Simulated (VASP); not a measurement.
Here is the system:

```
CELL_PARAMETERS angstrom
     -1.74500     1.74500     1.74500
      1.74500    -1.74500     1.74500
      1.74500     1.74500    -1.74500
ATOMIC_POSITIONS crystal
  Li 0.00000 0.00000 0.00000
```

The numbers are results of optB88-vdW, VASP's PBE PAW potentials (set 64) (plane waves; VASP), not measurements. Numerical set-up: 520 eV cut-off, 13×13×13 Γ-centred mesh, first-order Methfessel-Paxton smearing of 0.10 eV, potentials Li_sv.

Energy and stress use the plane-wave basis of the starting cell.

Q: The ions, cell shape and volume are relaxed. What does this cell relax into?

A: 
```
CELL_PARAMETERS angstrom
     -1.70987     1.70987     1.70987
      1.70987    -1.70987     1.70987
      1.70987     1.70987    -1.70987
ATOMIC_POSITIONS crystal
  Li 0.00000 0.00000 0.00000
```
Space group Im-3m (229), at a tolerance of 0.03 Å.

Q: How do energy and volume change from the first to the last step?

A: The energy (σ→0) changes by -3.2 meV/atom and the volume by -5.9 %, in 4 ionic steps.

```json
[
 {"step": "1", "E(σ→0) (eV)": "-0.9777", "max force (eV/Å)": "0.000", "pressure (GPa)": "-0.80", "volume (Å³)": "21.25"},
 {"step": "2", "E(σ→0) (eV)": "-0.9792", "max force (eV/Å)": "0.000", "pressure (GPa)": "-0.61", "volume (Å³)": "20.93"},
 {"step": "3", "E(σ→0) (eV)": "-0.9808", "max force (eV/Å)": "0.000", "pressure (GPa)": "-0.19", "volume (Å³)": "20.27"},
 {"step": "4", "E(σ→0) (eV)": "-0.9810", "max force (eV/Å)": "0.000", "pressure (GPa)": "0.01", "volume (Å³)": "20.00"}
]
```

The compound is Li in the bcc structure. This run relaxes it. Symmetry was kept, so distortions that lower it aren't found.
